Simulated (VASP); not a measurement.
A run of VASP 6.6.1 is set up as follows.

Contents of INCAR:

```
SYSTEM = TeRu
PREC     = Accurate       ! precision mode
ENCUT    = 520            ! plane-wave cutoff, eV
EDIFF    = 1E-7           ! SCF threshold, eV
ISMEAR   = 0              ! smearing method
SIGMA    = 0.05           ! smearing width, eV
LREAL    = .FALSE.        ! projectors in reciprocal space
LASPH    = .TRUE.         ! aspherical terms in the spheres
NELM     = 100            ! most SCF steps
ALGO     = Normal         ! electronic algorithm
ISIF     = 2              ! what is computed and relaxed
LWAVE    = .FALSE.        ! write WAVECAR
LCHARG   = .FALSE.        ! write CHGCAR
ISPIN    = 2              ! spin polarisation
MAGMOM   = 1 -1 0 0       ! initial moments
LORBIT   = 11             ! projections on sites
LMAXMIX  = 4              ! l up to which the mixer works
LDAU     = .TRUE.         ! DFT+U
LDAUTYPE = 2            
LDAUL    = 2 -1           ! shell
LDAUU    = 4 0            ! U, eV
LDAUJ    = 0 0          
LDAUPRINT= 1            
GGA      = PS             ! functional
NBANDS   = 32             ! bands
```

Contents of KPOINTS:

```
regular mesh
0
G
  6 6 6
  0 0 0
```

File POSCAR:

```
TeRu
1.0
   -1.8975414500      3.2866381900      3.7038128800
    3.7950828900      0.0000000000      3.7038128800
    1.8975414400      3.2866381900      0.0000000000
Ru Te
2 2
Direct
    0.0000000000      0.0000000000      0.0000000000
    0.5000000000      0.5000000000      0.5000000000
    0.0833333333      0.4166666667      0.2500000000
    0.5833333333      0.9166666667      0.7500000000
```

Potentials or basis: VASP PAW PBE potentials, release 64 (Ru_pv, Te).

Run with:

```bash
$ cat potpaw_PBE.64/Ru_pv/POTCAR potpaw_PBE.64/Te/POTCAR > POTCAR
$ mpirun -np 1 vasp_std > vasp.out
```

Question: Estimate the site moments.

Answer: Ru +2.03, -2.03; Te +0.00 μB.

Question: Predict the net moment.

Answer: 0.00 μB per cell.

Stress tensor (GPa, compression positive):
```
-5.31 -0.82  0.00
-0.82 -6.26  0.00
 0.00  0.00 -7.87
```

Caveat: the PAW data sets were made with another functional, which shifts forces and pressure a little; the U is typed as a test and isn't derived for this compound. The state reached can hang on the start; a lower one may exist.

Timing: the PBEsol+U single point behind this (4 atoms in its input) needed 5.7 min of wall time on one MPI rank of Intel Xeon Platinum 8488C (Sapphire Rapids). The host was shared, so the time is rough.
